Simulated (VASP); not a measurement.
Here is the system:

```xyz
4
Lattice="3.2009 0.0000 0.0000 -1.6004 2.7721 0.0000 0.0000 0.0000 25.1419" Properties=species:S:1:pos:R:3 pbc="T T T"
Hf     1.6004     0.9240    11.3063
Hf     0.0000     1.8480     8.7771
Hf     1.6004     0.9240    16.3648
Hf     0.0000     1.8480    13.8356
```

These are PBE GGA, VASP's PBE PAW potentials (set 64) (plane waves; VASP) values and carry that method's errors. Settings: PREC = Normal, EDIFF = 1E-5, 400 eV cut-off, 10×10×1 Γ-centred mesh, first-order Methfessel-Paxton smearing of 0.10 eV, potentials Hf_pv.

The ions are relaxed. Which structure does the run end with?

```xyz
4
Lattice="3.2009 0.0000 0.0000 -1.6004 2.7721 0.0000 0.0000 0.0000 25.1419" Properties=species:S:1:pos:R:3 pbc="T T T"
Hf     1.6004     0.9240    11.2388
Hf     0.0000     1.8480     8.8854
Hf     1.6004     0.9240    16.2565
Hf     0.0000     1.8480    13.9031
```

How much energy does the relaxation gain?

The energy (σ→0) changes by -42.1 meV/atom, in 10 ionic steps.

The cell is a thin slab with vacuum, built from Hf (hcp): (001) face.
